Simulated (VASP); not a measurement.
Method: PBE GGA, VASP's PBE PAW potentials (set 64) (plane waves; VASP).

VASP ran on this input.

### KPOINTS
```
K-points
0
Gamma
12 12 7
```

**INCAR**
```
# general
SYSTEM  = Gd
PREC    = Accurate
ENCUT   = 400
LREAL   = .FALSE.
LASPH   = .TRUE.

# electronic loop
EDIFF   = 1E-6
NELM    = 100
ALGO    = Normal
LMAXMIX = 6

# smearing
ISMEAR  = 1
SIGMA   = 0.1

# functional
GGA     = PE

# ions
ISIF    = 2

# output
LWAVE   = .FALSE.
LCHARG  = .FALSE.
```

File POSCAR:
```
Gd
3.6484420
  0.4876434928  -0.8730427947   0.0000000000
  0.4876434928   0.8730427947   0.0000000000
  0.0000000000   0.0000000000   1.5492637679
Gd
2
Cartesian
  0.4876434928   0.2910148469   0.3873159420
  0.4993625412  -0.2910148469   1.1619478259
```

POTCAR, in this order: Gd_3 (PBE.64 set). Program: vasp_std.

What VASP printed:

File OSZICAR:
```
       N       E                     dE             d eps       ncg     rms          rms(c)
DAV:   1     0.337815902648E+02    0.33782E+02   -0.78393E+03  7704   0.101E+03
DAV:   2    -0.764937125688E+01   -0.41431E+02   -0.40341E+02  8826   0.208E+02
DAV:   3    -0.910752249740E+01   -0.14582E+01   -0.13775E+01 10273   0.248E+01
DAV:   4    -0.913350609160E+01   -0.25984E-01   -0.25825E-01  9139   0.352E+00
DAV:   5    -0.913428806158E+01   -0.78197E-03   -0.78173E-03 11506   0.454E-01    0.229E+01
DAV:   6    -0.913686782671E+01   -0.25798E-02   -0.20461E-02  8626   0.116E+00    0.137E+01
DAV:   7    -0.914605470390E+01   -0.91869E-02   -0.36951E-02  8361   0.155E+00    0.211E-01
DAV:   8    -0.914574282061E+01    0.31188E-03   -0.21058E-03  9071   0.344E-01    0.580E-02
DAV:   9    -0.914575037526E+01   -0.75546E-05   -0.20542E-04  9776   0.106E-01    0.340E-02
DAV:  10    -0.914574507041E+01    0.53048E-05   -0.29476E-05  9185   0.386E-02    0.392E-02
DAV:  11    -0.914574658603E+01   -0.15156E-05   -0.47041E-06  8761   0.155E-02    0.252E-03
DAV:  12    -0.914574669886E+01   -0.11283E-06   -0.22658E-07  4903   0.371E-03
   1 F= -.91457467E+01 E0= -.91458873E+01  d E =0.421941E-03
```

### OUTCAR
```
------------------------ aborting loop because EDIFF is reached ----------------------------------------
  FORCE on cell =-STRESS in cart. coord.  units (eV):
  Direction    XX          YY          ZZ          XY          YZ          ZX
  --------------------------------------------------------------------------------------
  Total        0.7018505     -0.0313953      0.5429810     -0.0563689      0.0000000      0.0000000
  in kB       17.5525223     -0.7851628     13.5793675     -1.4097254      0.0000000      0.0000000
  external PRESSURE =      10.1155757 kB  Pullay stress =       0.0000000 kB
  volume of cell :       64.06
      direct lattice vectors                 reciprocal lattice vectors
     1.779139000 -3.185246000  0.000000000     0.281034815 -0.156973747  0.000000000
     1.779139000  3.185246000  0.000000000     0.281034815  0.156973747  0.000000000
     0.000000000  0.000000000  5.652399000     0.000000000  0.000000000  0.176916032
 POSITION                                       TOTAL-FORCE (eV/Angst)
 -----------------------------------------------------------------------------------
      1.77914      1.06175      1.41310         0.033742     -0.049126      0.000000
      1.82190     -1.06175      4.23930        -0.033742      0.049126     -0.000000
 -----------------------------------------------------------------------------------
    total drift:                               -0.000002     -0.000000     -0.000000
  FREE ENERGIE OF THE ION-ELECTRON SYSTEM (eV)
  ---------------------------------------------------
  free  energy   TOTEN  =        -9.1457466989 eV

  energy  without entropy=       -9.1461686400  energy(sigma->0) =       -9.14588735
```
(Selected blocks of OUTCAR.)

The 4f electrons are frozen in the core of the lanthanide potential, so 4f levels and their magnetism are missing. The run is also without spin polarisation, whereas real Gd is a ferromagnetic metal at low temperature.

The crystal is Gd in a distorted hcp structure: the cell is strained away from hexagonal symmetry and the atoms are displaced from their ideal sites, so the stress and forces are not those of ideal hcp Gd. The cell was not relaxed at this level. The run is one of a series of settings (KPOINTS 12×12×7 Γ-centred mesh against the base run), some of them coarse on purpose.
